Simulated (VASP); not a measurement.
Data:

```
Li2O
1.0
    0.00000     2.31000     2.31000
    2.31000     0.00000     2.31000
    2.31000     2.31000     0.00000
Li O
2 1
Direct
  0.25000   0.25000   0.25000
  0.75000   0.75000   0.75000
  0.00000   0.00000   0.00000
```

Method: SCAN meta-GGA, VASP's PBE PAW potentials (set 64) (plane waves; VASP). Run with 520 eV cut-off, 9×9×9 Γ-centred mesh, Gaussian smearing of 0.050 eV, potentials Li_sv O.

Energy and stress use the plane-wave basis of the starting cell.

The ions, cell shape and volume are relaxed. Predict the relaxed structure.

```
Li2O
1.0
    0.00000     2.28285     2.28285
    2.28285     0.00000     2.28285
    2.28285     2.28285     0.00000
Li O
2 1
Cartesian
  1.14143   1.14143   1.14143
  3.42428   3.42428   3.42428
  2.28285   4.56570   2.28285
```
Space group Fm-3m (225), at a tolerance of 0.03 Å.

How do energy and volume change from the first to the last step?

The energy (σ→0) changes by -2.0 meV/atom and the volume by -3.5 %, in 4 ionic steps.

| step | E(σ→0) (eV) | max force (eV/Å) | pressure (GPa) | volume (Å³) |
|---|---|---|---|---|
| 1 | -17.1569 | 0.000 | -4.97 | 24.65 |
| 2 | -17.1628 | 0.000 | 0.21 | 23.75 |
| 3 | -17.1616 | 0.000 | -1.74 | 24.12 |
| 4 | -17.1629 | 0.000 | 0.04 | 23.79 |

The compound is Li2O in the antifluorite structure. This run relaxes it. Symmetry was kept, so distortions that lower it aren't found.
